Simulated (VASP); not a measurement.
Input:

```
HfO2
1.0
    0.00000     2.51710     2.51710
    2.51710     0.00000     2.51710
    2.51710     2.51710     0.00000
Hf O
1 2
Cartesian
  0.00000   0.00000   0.00000
  1.25855   1.25855   1.25855
  3.77565   3.77565   3.77565
```

Computed with r2SCAN meta-GGA, VASP's PBE PAW potentials (set 64) (plane waves; VASP). Run with 520 eV cut-off, 10×10×10 Γ-centred mesh, Gaussian smearing of 0.010 eV, potentials Hf_pv O.

Problem. Give the direction-averaged independent-particle dielectric function (no local fields, no excitons; a broadening of 0.1 eV leaves a tail below the gap, and fine structure carries the noise of the k-mesh).

Solution. 
```csv
ħω (eV),ε₁,ε₂
0.00,4.84,0.00
0.70,4.86,0.00
1.40,4.93,0.00
2.10,5.06,0.00
2.80,5.26,0.00
3.50,5.58,0.00
4.20,6.11,0.00
4.90,7.27,0.04
5.60,7.72,4.16
6.30,6.48,3.19
7.00,6.58,2.42
7.70,7.53,5.46
8.50,7.21,7.03
9.20,4.34,7.44
9.90,0.46,7.89
10.60,-2.15,6.86
11.30,-1.23,3.31
12.00,-0.52,5.01
12.70,-1.17,4.64
13.40,-1.52,2.16
14.10,-0.97,1.38
14.80,0.02,0.79
15.50,0.15,0.91
16.30,0.18,1.22
```
ε₂ peaks at 7.8 eV (height 7.3), 8.8 eV (height 12.9), 9.4 eV (height 13.5), 10.1 eV (height 13.3), 12.0 eV (height 5.0); ε₁(0) averages 4.84, so the electronic refractive index below the gap tends to √4.84 = 2.20.

The compound is HfO2 in the fluorite structure, the high-temperature cubic form, which is unstable at 0 K; the monoclinic form is the stable one. It was relaxed first.
